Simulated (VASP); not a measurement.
Input:

```
CELL_PARAMETERS angstrom
      4.59545     0.00000     0.00000
      0.00000     4.59545     0.00000
      0.00000     0.00000     4.59545
ATOMIC_POSITIONS crystal
  Cs 0.00000 0.00000 0.00000
  Hg 0.50000 0.50000 0.50000
  F  0.00000 0.50000 0.50000
  F  0.50000 0.00000 0.50000
  F  0.50000 0.50000 0.00000
```

Method: PBE GGA, VASP's PBE PAW potentials (set 64) (plane waves; VASP 6.6.1). Run with 520 eV cut-off, 5×5×5 Γ-centred mesh, Fermi-Dirac smearing of 0.50 eV, potentials Cs_sv Hg F.

Q: Give the stress tensor in GPa (positive for a compressed cell).

A: 
```
3.20  0.00  0.00
0.00  3.20  0.00
0.00  0.00  3.20
```
The pressure is its mean diagonal, 3.20 GPa.

The structure comes from a computed database's CsHgF3 entry (Pm-3m); how it stands against other phases isn't given here. The cell was not relaxed at this level. The run is one of a series of settings (ISMEAR = -1, SIGMA = 0.5 against the base run), some of them coarse on purpose.
